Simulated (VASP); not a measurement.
OSZICAR of a VASP run on a MoS2/MoSe2 bilayer (one layer of each, six atoms in the cell):

OSZICAR:
```
       N       E                     dE             d eps       ncg     rms          rms(c)
DAV:   1     0.401274758834E+03    0.40127E+03   -0.25212E+04   592   0.121E+03
DAV:   2    -0.237934965492E+02   -0.42507E+03   -0.41734E+03   623   0.339E+02
DAV:   3    -0.485476932811E+02   -0.24754E+02   -0.24533E+02   618   0.744E+01
DAV:   4    -0.493874957947E+02   -0.83980E+00   -0.83689E+00   664   0.130E+01
DAV:   5    -0.494067797578E+02   -0.19284E-01   -0.19274E-01   628   0.198E+00    0.326E+01
DAV:   6    -0.475992191311E+02    0.18076E+01   -0.16979E+01   562   0.232E+01    0.103E+01
DAV:   7    -0.472762359842E+02    0.32298E+00   -0.86061E+00   576   0.154E+01    0.825E+00
DAV:   8    -0.469289654249E+02    0.34727E+00   -0.17795E+00   651   0.733E+00    0.210E+00
DAV:   9    -0.469307970125E+02   -0.18316E-02   -0.13422E-01   644   0.178E+00    0.100E+00
DAV:  10    -0.469244031187E+02    0.63939E-02   -0.26689E-02   596   0.981E-01    0.373E-01
DAV:  11    -0.469238823383E+02    0.52078E-03   -0.89893E-03   620   0.475E-01    0.174E-01
DAV:  12    -0.469235689023E+02    0.31344E-03   -0.83487E-04   626   0.160E-01    0.682E-02
DAV:  13    -0.469235677349E+02    0.11674E-05   -0.17910E-04   627   0.681E-02    0.291E-02
DAV:  14    -0.469236113030E+02   -0.43568E-04   -0.17017E-04   588   0.554E-02    0.228E-02
DAV:  15    -0.469237270405E+02   -0.11574E-03   -0.54747E-05   587   0.312E-02    0.111E-02
DAV:  16    -0.469238988479E+02   -0.17181E-03   -0.43976E-05   495   0.228E-02    0.106E-02
DAV:  17    -0.469240177299E+02   -0.11888E-03   -0.67825E-06   507   0.915E-03    0.552E-03
DAV:  18    -0.469241148744E+02   -0.97145E-04   -0.42147E-06   484   0.611E-03    0.278E-03
DAV:  19    -0.469241617222E+02   -0.46848E-04   -0.20890E-06   421   0.575E-03    0.228E-03
DAV:  20    -0.469241825642E+02   -0.20842E-04   -0.92439E-07   392   0.322E-03    0.112E-03
DAV:  21    -0.469241871931E+02   -0.46290E-05   -0.20137E-07   347   0.146E-03    0.628E-04
DAV:  22    -0.469241882796E+02   -0.10865E-05   -0.89331E-08   318   0.119E-03    0.375E-04
DAV:  23    -0.469241885956E+02   -0.31599E-06   -0.31050E-08   311   0.617E-04
   1 F= -.46924189E+02 E0= -.46924189E+02  d E =-.469242E+02
       N       E                     dE             d eps       ncg     rms          rms(c)
DAV:   1    -0.469254658657E+02   -0.12776E-02   -0.34406E-02   510   0.151E+00    0.387E-01
DAV:   2    -0.469245120165E+02    0.95385E-03   -0.99978E-03   557   0.632E-01    0.140E-01
DAV:   3    -0.469242135646E+02    0.29845E-03   -0.23406E-03   554   0.225E-01    0.628E-02
DAV:   4    -0.469241607274E+02    0.52837E-04   -0.29518E-04   561   0.102E-01    0.194E-02
DAV:   5    -0.469241566026E+02    0.41247E-05   -0.35756E-05   621   0.338E-02    0.209E-02
DAV:   6    -0.469241550588E+02    0.15438E-05   -0.61240E-06   546   0.132E-02    0.449E-03
DAV:   7    -0.469241557040E+02   -0.64518E-06   -0.18527E-06   388   0.603E-03
   2 F= -.46924156E+02 E0= -.46924156E+02  d E =0.328916E-04
       N       E                     dE             d eps       ncg     rms          rms(c)
DAV:   1    -0.469247146678E+02   -0.55961E-03   -0.13304E-02   517   0.936E-01    0.239E-01
DAV:   2    -0.469243568696E+02    0.35780E-03   -0.39217E-03   564   0.395E-01    0.879E-02
DAV:   3    -0.469242399111E+02    0.11696E-03   -0.91696E-04   533   0.141E-01    0.390E-02
DAV:   4    -0.469242225935E+02    0.17318E-04   -0.11380E-04   582   0.633E-02    0.118E-02
DAV:   5    -0.469242220582E+02    0.53523E-06   -0.13939E-05   607   0.212E-02    0.128E-02
DAV:   6    -0.469242224314E+02   -0.37313E-06   -0.21528E-06   435   0.805E-03
   3 F= -.46924222E+02 E0= -.46924222E+02  d E =-.338358E-04
```

**Question.** Which electronic solver shows in the log?

**Answer.** It is blocked Davidson (ALGO = Normal, or the opening steps of other solvers). The INCAR had ALGO = Normal.

**Question.** Can the final energy be trusted as converged?

**Answer.** Self-consistency was reached. It stopped with EDIFF = 1E-6, NELM = 100, NSW = 60 and EDIFFG = -0.02 after 3 ionic steps (LDA (Ceperley-Alder, Perdew-Zunger), plane waves, VASP's LDA PAW potentials (set 64)). The cell holds a wide vacuum, so values per volume refer to the whole cell.

The cell is a sheet with vacuum, built from a database entry that may be metastable or hypothetical.
